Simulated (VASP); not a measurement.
A convergence study with VASP on NiSi$_{2}$ (fluorite): one setting is varied, all else stays as given below, so the limit is that of these other settings. The cell's lengths are 1 % over those of the tabulated start and one atom is moved, so it is off equilibrium.

```xyz
3
Lattice="0.0000 2.7321 2.7321 2.7321 0.0000 2.7321 2.7321 2.7321 0.0000" Properties=species:S:1:pos:R:3 pbc="T T T"
Si     1.3660     1.3660     1.3660
Si     4.0981     4.0981     4.0981
Ni     0.0606     0.0000     0.0000
```

The numbers are results of PBEsol GGA, VASP's PBE PAW potentials (set 64) (plane waves; VASP), not measurements. The tightest run used: 1000 eV cut-off, 11×11×11 Γ-centred mesh, first-order Methfessel-Paxton smearing of 0.10 eV, potentials Si Ni.

```csv
setting,E (eV/atom),pressure (GPa),largest force (eV/Å),plane waves
ENCUT = 150,-4.4816,-194.31,0.621,178
ENCUT = 250,-6.2918,-9.43,0.504,375
ENCUT = 350,-6.3125,-5.95,0.518,620
```

Problem. These are the cheaper rows. Estimate the results at ENCUT = 1000, and how far the last row shown lies from them.

Solution. 
| quantity | tightest run | last row shown is off by |
|---|---|---|
| E (eV/atom) | -6.3112 | -0.0013 |
| pressure (GPa) | -5.78 | -0.17 |
| largest force (eV/Å) | 0.519 | -0.001 |

The compound is NiSi2 in the fluorite structure. The cell was not relaxed at this level, atoms are displaced from their ideal sites. The run is not spin-polarised, so no magnetic state was tried.
